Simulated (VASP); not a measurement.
These are PBE GGA with D3 dispersion (Becke-Johnson damping), VASP's PBE PAW potentials (set 64) (plane waves; VASP) values and carry that method's errors.

The input files of a VASP run:

KPOINTS:
```
Automatic mesh
0
Gamma
12 12 1
0 0 0
```

**INCAR**
```
LCHARG = .False.
ENCUT = 400
IVDW = 12   ! D3, Becke-Johnson
NELM = 100
LVHAR = .True.
PREC = Normal
LREAL = .False.   ! projection in real space or not
ISMEAR = 0
LMAXMIX = 4   ! l cut-off of mixed one-centre charges
LASPH = .True.
EDIFF = 1E-6
SYSTEM = MoS2 bilayer
SIGMA = 0.05
LORBIT = 11   ! lm-projected
GGA = PE   ! PBE
LWAVE = .False.
NELMIN = 4
ALGO = Normal   ! blocked Davidson
```

File POSCAR:
```
MoS2 bilayer
1
    3.1452866522     0.0000000000     0.0000000000
   -1.5726433261     2.7238978694     0.0000000000
    0.0000000000     0.0000000000    24.9155611696
Mo S
2 4
Direct
  0.6666670000   0.3333330000   0.3786018106
  0.3333330000   0.6666670000   0.6213981894
  0.3333330000   0.6666670000   0.4414438203
  0.3333330000   0.6666670000   0.3156583507
  0.6666670000   0.3333330000   0.6843416493
  0.6666670000   0.3333330000   0.5585561797
```

POTCAR, in this order: Mo_sv S (PBE.64 set). Program: vasp_std. Read from the step before: WAVECAR.

Task: What will the output report for the number of irreducible k-points (NKPTS), largest plane-wave count, number of space-group operations, FFT grid (NGX, NGY, NGZ)?

Result: 
```json
{
  "number of irreducible k-points (NKPTS)": "19",
  "largest_plane_wave_count": "3905",
  "number_of_space_group_operations": "12",
  "FFT grid (NGX, NGY, NGZ)": "16 × 16 × 126"
}
```

The cell is a sheet with vacuum, built from MoS2 (2H layered).
